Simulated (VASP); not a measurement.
# Ni5C2 in VASP: further runs

One slab, Ni5C2, is run at these levels: optB88-vdW, optB86b-vdW, rev-vdW-DF2; tasks: single point.

All numbers are computed with VASP 6.6.1; they aren't measurements. Logs are shortened: lines on timing, memory, paths and dates and some standing lists are left out, and cuts for length are marked.

## (1) The slab as given

The cell holds a slab with vacuum, 7 atoms: a = 2.492 Å, b = 2.492 Å, c = 23.086 Å, α = 90.00°, β = 90.00°, γ = 120.00°.

The cell was built by a generator and needn't be a form met in nature.

## (2) Single point, optB88-vdW, collinear spin, ferromagnetic start

INCAR reads:

```
  PREC = Accurate
  ENCUT = 520
  EDIFF = 1E-6
  ISMEAR = -1
  SIGMA = 0.05
  LREAL = False
  LASPH = True
  NELM = 100
  ALGO = Normal
  ISIF = 2
  LWAVE = False
  LCHARG = False
  ISPIN = 2
  MAGMOM = 1 1 1 1 1 0 0
  LORBIT = 11
  LMAXMIX = 4
  GGA = BO
  LUSE_VDW = True
  AGGAC = 0.0
  PARAM1 = 0.1833333333
  PARAM2 = 0.22
  NBANDS = 42
```

KPOINTS reads:

```
Automatic mesh
0
Gamma
  12 12 1
```

POSCAR reads:

```
Ni5C2
1.0
    2.4920000000      0.0000000000      0.0000000000
   -1.2460000000      2.1581353062      0.0000000000
    0.0000000000      0.0000000000     23.0860000000
Ni C
5 2
Direct
    0.0000000000      0.0000000000      0.2815559213
    0.3333333333      0.6666666667      0.3696612666
    0.6666666667      0.3333333333      0.4577666118
    0.0000000000      0.0000000000      0.5458719570
    0.3333333333      0.6666666667      0.6339773023
    0.3333333333      0.6666666667      0.7184440787
    0.6666666667      0.3333333333      0.7184440787
```

Potentials or basis: VASP PAW PBE potentials, release 64 (Ni, C).

Run with:

```bash
$ cat potpaw_PBE.64/Ni/POTCAR potpaw_PBE.64/C/POTCAR > POTCAR
$ mpirun -np 1 vasp_std > vasp.out
```

OUTCAR:

```text
PREC = Accurate
   ENCUT = 520
   EDIFF = 1E-6
   ISMEAR = -1
   LREAL = False
   LASPH = True
   NELM = 100
   ISIF = 2
   ISPIN = 2
   LORBIT = 11
   GGA = BO

 ion  position               nearest neighbor table
   1  0.000  0.000  0.282-   2 2.49   2 2.49   2 2.49
   2  0.333  0.667  0.370-   3 2.49   3 2.49   3 2.49   1 2.49   1 2.49   1 2.49
   3  0.667  0.333  0.458-   2 2.49   2 2.49   4 2.49   4 2.49   4 2.49   2 2.49
   4  0.000  0.000  0.546-   3 2.49   3 2.49   3 2.49   5 2.49   5 2.49   5 2.49
   5  0.333  0.667  0.634-   6 1.95   7 2.42   7 2.42   7 2.42   4 2.49   4 2.49   4 2.49
   6  0.333  0.667  0.718-   7 1.44   7 1.44   7 1.44   5 1.95
   7  0.667  0.333  0.718-   6 1.44   6 1.44   6 1.44   5 2.42   5 2.42   5 2.42

  LATTYP: Found a hexagonal cell.
 ALAT       =     2.4920000000
 C/A-ratio  =     9.2640449438

  Lattice vectors:

 A1 = (   2.4920000000,   0.0000000000,   0.0000000000)
 A2 = (  -1.2460000000,   2.1581353062,   0.0000000000)
 A3 = (   0.0000000000,   0.0000000000,  23.0860000000)

Analysis of symmetry for initial positions (statically):
=====================================================================
 Subroutine PRICEL returns:
 Original cell was already a primitive cell.

 Routine SETGRP: Setting up the symmetry group for a
 hexagonal supercell.

 Subroutine GETGRP returns: Found  6 space group operations
 (whereof  6 operations were pure point group operations)
 out of a pool of 24 trial point group operations.

The static configuration has the point symmetry C_3v.

Analysis of symmetry for dynamics (positions and initial velocities):
=====================================================================
 Subroutine PRICEL returns:
 Original cell was already a primitive cell.

 Routine SETGRP: Setting up the symmetry group for a
 hexagonal supercell.

 Subroutine GETGRP returns: Found  6 space group operations
 (whereof  6 operations were pure point group operations)
 out of a pool of 24 trial point group operations.

The dynamic configuration has the point symmetry C_3v.

Analysis of structural, dynamic, and magnetic symmetry:
=====================================================================
 Subroutine PRICEL returns:
 Original cell was already a primitive cell.

 Routine SETGRP: Setting up the symmetry group for a
 hexagonal supercell.

 Subroutine GETGRP returns: Found  6 space group operations
 (whereof  6 operations were pure point group operations)
 out of a pool of 24 trial point group operations.

The overall configuration has the point symmetry C_3v.

 Subroutine INISYM returns: Found  6 space group operations
 (whereof  6 operations are pure point group operations),
 and found     1 'primitive' translations

----------------------------------------------------------------------------------------

                                     Primitive cell

  volume of cell :     124.1582

  direct lattice vectors                    reciprocal lattice vectors
     2.492000000  0.000000000  0.000000000     0.401284109  0.231681488  0.000000000
    -1.246000000  2.158135306  0.000000000     0.000000000  0.463362977  0.000000000
     0.000000000  0.000000000 23.086000000     0.000000000  0.000000000  0.043316296

  length of vectors
     2.492000000  2.492000000 23.086000000     0.463362977  0.463362977  0.043316296

  position of ions in fractional coordinates (direct lattice)
     0.000000000  0.000000000  0.281555921
     0.333333333  0.666666667  0.369661267
     0.666666667  0.333333333  0.457766612
     0.000000000  0.000000000  0.545871957
     0.333333333  0.666666667  0.633977302
     0.333333333  0.666666667  0.718444079
     0.666666667  0.333333333  0.718444079

  ion indices of the primitive-cell ions
   primitive index   ion index
                 1           1
                 2           2
                 3           3
[... 37 lines left out ...]
  0.333333 -0.000000  0.000000      6.000000
  0.416667 -0.000000  0.000000      6.000000
[... 11 lines left out ...]
  0.333333  0.250000  0.000000     12.000000
  0.333333  0.333333  0.000000      2.000000
   k-points           NKPTS =     19   k-points in BZ     NKDIM =     19   number of bands    NBANDS=     42
   number of dos      NEDOS =    301   number of ions     NIONS =      7
   total plane-waves  NPLWV =  72000
   dimension x,y,z NGX =    20 NGY =   20 NGZ =  180
   dimension x,y,z NGXF=    40 NGYF=   40 NGZF=  360
   ions per type =               5   2
   NGX,Y,Z   is equivalent  to a cutoff of  13.34, 13.34, 12.96 a.u.
   NGXF,Y,Z  is equivalent  to a cutoff of  26.68, 26.68, 25.92 a.u.
 SYSTEM =  unknown system
   PREC   = accura    normal or accurate (medium, high low for compatibility)
   ISTART =      0    job   : 0-new  1-cont  2-samecut
   ICHARG =      2    charge: 1-file 2-atom 10-const
   ISPIN  =      2    spin polarized calculation?
   LNONCOLLINEAR =      F non collinear calculations
   LSORBIT =      F    spin-orbit coupling
   LASPH  =      T    aspherical Exc in radial PAW
   ENCUT  =  520.0 eV  38.22 Ry    6.18 a.u.   4.63  4.63 42.92*2*pi/ulx,y,z
   NELM   =    100;   NELMIN=  2; NELMDL= -5     # of ELM steps
   EDIFF  = 0.1E-05   stopping-criterion for ELM
   LREAL  =      F    real-space projection
   EDIFFG = 0.1E-04   stopping-criterion for IOM
   NSW    =      0    number of steps for IOM
   IBRION =     -1    ionic relax: 0-MD 1-quasi-New 2-CG
   NFREE  =      0    steps in history (QN), initial steepest desc. (CG)
   ISIF   =      2    stress and relaxation
   ISYM   =      2    0-nonsym 1-usesym 2-fastsym
   POTIM  = 0.5000    time-step for ionic-motion
   TEBEG  =    0.0;   TEEND  =   0.0 temperature during run
   PSTRESS=    0.0 pullay stress
   NELECT =      58.0000    total number of electrons
   NUPDOWN=      -1.0000    fix difference up-down
   EMIN   =  10.00;   EMAX   =-10.00  energy-range for DOS
   EFERMI =   0.00;   METHOD = LEGACY
   ISMEAR =    -1;   SIGMA  =   0.05  broadening in eV -4-tet -1-fermi 0-gaus
   EFERMI_NEDOS =   21; number of points for ismear=-14 and -15
   IALGO  =     38    algorithm
   IMIX   =      4    mixing-type and parameters
     AMIX     =   0.40;   BMIX     =  1.00
     AMIX_MAG =   1.60;   BMIX_MAG =  1.00
  volume/ion in A,a.u.               =      17.74       119.69
  Fermi-wavevector in a.u.,A,eV,Ry     =   1.270259  2.400442 21.953797  1.613559
  Thomas-Fermi vector in A             =   2.403256
   LORBIT       =     11    0 simple, 1 ext, 2 COOP (PROOUT), +10 PAW based schemes
   GGA     = BO    functional components
   LHFCALC =     F    Hartree Fock is set to
   AEXX    =    0.0000 exact exchange contribution
   IVDW_NL    =     1    kernel type
   BPARAM     = 6.3000
   IVDW    =     0    specifies the selected vdW correction
   LEPSILON=     F    determine dielectric tensor
   LRPA    =     F    only Hartree local field effects (RPA)
 spin polarized calculation
  energy-cutoff  :      520.00
  volume of cell :      124.16
 maximum number of plane-waves:      3374
 NGX is ok and might be reduce to    20
   NGX =  9   NGY =  9   NGZ = 85

 number of electron      58.0000012 magnetization       2.7058662

 Free energy of the ion-electron system (eV)
  ---------------------------------------------------
  ext. energy  EPLUGINS =         0.00000000
  ---------------------------------------------------
  free energy    TOTEN  =       -27.85662289 eV

  energy without entropy =      -27.77701330  energy(sigma->0) =      -27.81681810

 E-fermi :   2.9112     XC(G=0):  -7.9646

 val. band max:        2.9065803179   @ k =   0.2500   0.1667   0.0000
 cond. band min:       2.9140082659   @ k =   0.3333   0.2500   0.0000
 fundamental gap:      0.0074279480
 Fermi energy:         2.9112445461

 spin component 1

 k-point     1 :       0.0000    0.0000    0.0000
  band No.  band energies     occupation
      1     -17.7507      1.00000
      2      -6.9871      1.00000
      3      -5.5289      1.00000
      4      -4.4706      1.00000
      5      -3.1190      1.00000
      6      -2.1288      1.00000
[... 825 lines left out ...]
     40      11.4461      0.00000
     41      12.1689      0.00000
 Fermi energy:         2.9112445461

 spin component 2

 k-point     1 :       0.0000    0.0000    0.0000
  band No.  band energies     occupation
      1     -17.7341      1.00000
      2      -6.9691      1.00000
      3      -5.5445      1.00000
      4      -4.4789      1.00000
      5      -3.0870      1.00000
      6      -1.9435      1.00000
[... 825 lines left out ...]
     40      11.5832      0.00000
     41      12.3092      0.00000
 [bands above 41 left out]

------------------------ aborting loop because EDIFF is reached ----------------------------------------

  FORCE on cell =-STRESS in cart. coord.  units (eV):
  Direction    XX          YY          ZZ          XY          YZ          ZX
  --------------------------------------------------------------------------------------
  -------------------------------------------------------------------------------------
  Total       -0.1323423     -0.1323423      1.2788617     -0.0000000      0.0000000     -0.0000000
  in kB       -1.7077877     -1.7077877     16.5028426     -0.0000000      0.0000000     -0.0000000
  external PRESSURE =       4.3624224 kB  Pullay stress =       0.0000000 kB

 VOLUME and BASIS-vectors are now :
 -----------------------------------------------------------------------------
  energy-cutoff  :      520.00
  volume of cell :      124.16
      direct lattice vectors                 reciprocal lattice vectors
     2.492000000  0.000000000  0.000000000     0.401284109  0.231681488  0.000000000
    -1.246000000  2.158135306  0.000000000     0.000000000  0.463362977  0.000000000
     0.000000000  0.000000000 23.086000000     0.000000000  0.000000000  0.043316296

 POSITION                                       TOTAL-FORCE (eV/Angst)
 -----------------------------------------------------------------------------------
      0.00000      0.00000      6.50000         0.000000     -0.000000      0.195869
     -0.00000      1.43876      8.53400         0.000000     -0.000000     -0.101388
      1.24600      0.71938     10.56800        -0.000000     -0.000000      0.018202
      0.00000      0.00000     12.60200        -0.000000      0.000000     -0.089682
     -0.00000      1.43876     14.63600        -0.000000      0.000000     -1.170903
     -0.00000      1.43876     16.58600        -0.000000      0.000000      0.921854
      1.24600      0.71938     16.58600        -0.000000      0.000000      0.226049
 -----------------------------------------------------------------------------------
    total drift:                                0.000000     -0.000001     -0.006730

  FREE ENERGIE OF THE ION-ELECTRON SYSTEM (eV)
  ---------------------------------------------------
  free  energy   TOTEN  =       -27.8566228904 eV

  energy  without entropy=      -27.7770133029  energy(sigma->0) =      -27.81681810

Total vdW correction in eV:     10.3303959

 total charge

# of ion       s       p       d       tot
------------------------------------------
    1        0.486   0.367   8.340   9.192
    2        0.491   0.480   8.349   9.320
    3        0.495   0.483   8.349   9.328
    4        0.496   0.487   8.347   9.330
    5        0.471   0.521   8.472   9.465
    6        0.847   1.819   0.000   2.666
    7        0.851   1.765   0.000   2.616
--------------------------------------------------
tot          4.138   5.922  41.857  51.917

 magnetization (x)

# of ion       s       p       d       tot
------------------------------------------
    1       -0.008  -0.021   0.629   0.600
    2       -0.008  -0.023   0.658   0.627
    3       -0.007  -0.022   0.611   0.582
    4       -0.006  -0.018   0.540   0.515
    5       -0.006  -0.017   0.428   0.405
    6       -0.001  -0.015   0.000  -0.016
    7        0.002   0.030   0.000   0.032
--------------------------------------------------
tot         -0.033  -0.087   2.865   2.745
```

Run time: 20 min. Hardware: 1 thread of Intel Xeon Platinum 8488C (Sapphire Rapids), shared host; peak memory 0.77 GiB.

What came out:

| Property | Result |
| --- | --- |
| Free energy | -27.8566 eV |
| Largest force | 1.171 eV/Å |
| Band gap on the k mesh | none (metal or under the smearing width) |
| Net moment | 2.71 μB per cell |
| Site moments | Ni +0.60, +0.63, +0.58, +0.52, +0.41; C -0.02, +0.03 μB |
| Valence electrons inside the program's atomic spheres | Ni 9.19, 9.32, 9.33, 9.46; C 2.67, 2.62 |

Forces on the atoms (eV/Å):
```
Ni   0.000  0.000  0.196
Ni   0.000  0.000 -0.101
Ni   0.000  0.000  0.018
Ni   0.000  0.000 -0.090
Ni   0.000  0.000 -1.171
C    0.000  0.000  0.922
C    0.000  0.000  0.226
```

Caveat: the PAW data sets were made with another functional, which shifts forces and pressure a little.

## (3) Single point, optB86b-vdW, collinear spin, ferromagnetic start

Edit INCAR of step 2 so:

```diff
@@ -16,7 +16,7 @@
   LMAXMIX = 4
-  GGA = BO
+  GGA = MK
   LUSE_VDW = True
   AGGAC = 0.0
-  PARAM1 = 0.1833333333
-  PARAM2 = 0.22
+  PARAM1 = 0.1234
+  PARAM2 = 1.0
   NBANDS = 42
```

KPOINTS is that of step 2.

POSCAR is that of step 2.

Potentials or basis: VASP PAW PBE potentials, release 64 (Ni, C).

Run with:

```bash
$ cat potpaw_PBE.64/Ni/POTCAR potpaw_PBE.64/C/POTCAR > POTCAR
$ mpirun -np 1 vasp_std > vasp.out
```

Wall time 15 min (1 thread of Intel Xeon Platinum 8488C (Sapphire Rapids), shared host); peak memory 0.76 GiB.

Results (log left out):

```
Free energy                                           : -29.2069 eV
Largest force                                         : 1.100 eV/Å
Band gap on the k mesh                                : none (metal or under the smearing width)
Net moment                                            : 2.80 μB per cell
Site moments                                          : Ni +0.62, +0.65, +0.60, +0.54, +0.42; C -0.01, +0.03 μB
Valence electrons inside the program's atomic spheres : Ni 9.18, 9.30, 9.31, 9.45; C 2.66, 2.61
```

Forces in eV/Å, atoms in the order of the input:
```
Ni   0.000  0.000  0.333
Ni   0.000  0.000 -0.103
Ni   0.000  0.000  0.015
Ni   0.000  0.000 -0.086
Ni   0.000  0.000 -1.100
C    0.000  0.000  0.864
C    0.000  0.000  0.078
```

Levels at points of the mesh, in eV from the Fermi level:
Spin up:
```csv
k point,band 27,band 28,band 29,band 30,band 31,band 32,band 33,band 34
"(0.00, 0.00, 0.00)",-1.22,-1.04,-1.04,-0.74,-0.74,-0.58,-0.58,-0.07
"(0.50, 0.00, 0.00)",-0.45,-0.39,-0.34,-0.02,1.04,1.94,2.44,2.63
```
Spin down:
| k point | band 25 | band 26 | band 27 | band 28 | band 29 | band 30 |
| --- | --- | --- | --- | --- | --- | --- |
| (0.00, 0.00, 0.00) | -0.80 | -0.66 | -0.66 | -0.47 | -0.47 | -0.15 |
| (0.50, 0.00, 0.00) | 0.11 | 0.17 | 0.21 | 0.30 | 0.38 | 0.41 |

Caveat: the PAW data sets were made with another functional, which shifts forces and pressure a little.

## (4) Single point, rev-vdW-DF2, collinear spin, ferromagnetic start

Edit INCAR of step 3 so:

```diff
@@ -20,3 +20,4 @@
   PARAM1 = 0.1234
-  PARAM2 = 1.0
+  PARAM2 = 0.711357
+  ZAB_VDW = -1.8867
   NBANDS = 42
```

KPOINTS is that of step 3.

POSCAR is that of step 3.

Run with:

```bash
$ cat potpaw_PBE.64/Ni/POTCAR potpaw_PBE.64/C/POTCAR > POTCAR
$ mpirun -np 1 vasp_std > vasp.out
```

It took 16 min on 1 thread of Intel Xeon Platinum 8488C (Sapphire Rapids), shared host; peak memory 0.76 GiB.

Results (log left out):

| Item | Value |
| --- | --- |
| Free energy | -30.8503 eV |
| Largest force | 1.091 eV/Å |
| Band gap on the k mesh | none (metal or under the smearing width) |
| Net moment | 2.78 μB per cell |
| Site moments | Ni +0.61, +0.64, +0.60, +0.53, +0.41; C -0.01, +0.03 μB |
| Valence electrons inside the program's atomic spheres | Ni 9.18, 9.31, 9.32, 9.46; C 2.66, 2.61 |

Forces on the atoms (eV/Å):
```
Ni   0.000  0.000  0.311
Ni   0.000  0.000 -0.101
Ni   0.000  0.000  0.016
Ni   0.000  0.000 -0.087
Ni   0.000  0.000 -1.091
C    0.000  0.000  0.859
C    0.000  0.000  0.092
```

Levels at points of the mesh, in eV from the Fermi level:
Spin up:
```
           k point  band 28  band 29  band 30  band 31  band 32  band 33
(0.00, 0.00, 0.00)    -1.04    -1.04    -0.73    -0.73    -0.57    -0.57
(0.50, 0.00, 0.00)    -0.38    -0.33    -0.01     1.05     1.95     2.45
```
Spin down:
| k point | band 23 | band 24 | band 25 | band 26 | band 27 | band 28 | band 29 | band 30 | band 31 | band 32 |
| --- | --- | --- | --- | --- | --- | --- | --- | --- | --- | --- |
| (0.00, 0.00, 0.00) | -1.36 | -0.80 | -0.80 | -0.66 | -0.66 | -0.48 | -0.48 | -0.15 | -0.15 | -0.04 |
| (0.50, 0.00, 0.00) | 0.00 | 0.06 | 0.11 | 0.16 | 0.20 | 0.29 | 0.38 | 0.40 | 1.29 | 2.21 |

Caveat: the PAW data sets were made with another functional, which shifts forces and pressure a little.

## (5) The runs side by side

```tsv
level	gap on the mesh (eV)	moment (μB)	largest force (eV/Å)
optB88-vdW	none	2.71	1.17
optB86b-vdW	none	2.80	1.10
rev-vdW-DF2	none	2.78	1.09
```

Alike in all rows: task single point; potentials or basis VASP PAW PBE potentials, release 64 (Ni, C); spin collinear, ferromagnetic start; cell as given; k mesh 12 × 12 × 1; cutoff (eV) 520; smearing fermi-dirac 0.05 eV.

Every run on the cell as given and a fine mesh finds a metal.

Caveats: the PAW data sets were made with another functional, which shifts forces and pressure a little.

Total energies depend on the potentials used, so only differences within one code and one set of settings carry meaning.
